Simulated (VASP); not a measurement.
**From VASP inputs to the unnamed code: LuP (distorted rocksalt)**

INCAR

```
GGA = PS
NELM = 120
IBRION = -1
NBANDS = 14
ENCUT = 520
ISIF = 2
NSW = 0
PREC = Accurate
EDIFF = 1E-7
ISMEAR = -1
LREAL = .FALSE.
SIGMA = 0.02
LCHARG = .FALSE.
LASPH = .TRUE.
LWAVE = .FALSE.
```

KPOINTS

```
KPOINTS created by Atomic Simulation Environment
0
Gamma
6 6 6
0 0 0
```

POSCAR

```
Lu P
 1.0000000000000000
    -0.0385000000000000    2.8003999999999998    2.6905999999999999
     2.7422000000000000    0.0112000000000000    2.6408999999999998
     2.8393999999999999    2.8477999999999999   -0.0859000000000000
 Lu  P
   1   1
Cartesian
  2.7094451199999998  2.7328702999999996  5.1816115799999993
  2.9025718000000000  2.4342465599999996  2.2739731399999998
```

VASP ran with the recommended PBE PAW datasets (14 valence electrons in the cell).

**Question.** Write an unnamed-code input for this cell and level of theory.

**Answer.** 

```yaml
crystal:
  lattice:
    - [-0.0385, 2.8004, 2.6906]
    - [2.7422, 0.0112, 2.6409]
    - [2.8394, 2.8478, -0.0859]
  atoms:
    - { symbol: Lu, position: [0.9576, 0.9869, 0.0141] }
    - { symbol: P, position: [0.3424, 0.529, 0.516] }
kpoints:
  mp_grid: { grid: [6, 6, 6] }
hamiltonian:
  xc: pbesol
scf:
  occupations: { method: fermi_dirac, width: 0.02 }
  n_extra_bands: 4
output:
  forces: true
  stress: true
  eigenvalues: true
```

Other inputs would serve too.

```json
{"": "gap between bands v and c on the k mesh", "VASP": "0.33 eV", "unnamed code": "0.28 eV"}
{"": "least direct gap on the k mesh", "VASP": "0.77 eV", "unnamed code": "0.71 eV"}
{"": "pressure", "VASP": "1.1 GPa", "unnamed code": "0.5 GPa"}
{"": "largest force", "VASP": "2.08 eV/Å", "unnamed code": "2.04 eV/Å"}
```

Datasets and cutoffs are each program's own. VASP's cell holds 14 valence electrons and the unnamed code's 30. The unnamed code's stress includes a Pulay correction; VASP's doesn't.

The PBEsol single point behind this (2 atoms in its input) took 1.8 min of wall time on one MPI rank of Intel Xeon Platinum 8488C. Launch command: `mpirun -np 1 vasp_std`. The host was shared with other jobs.
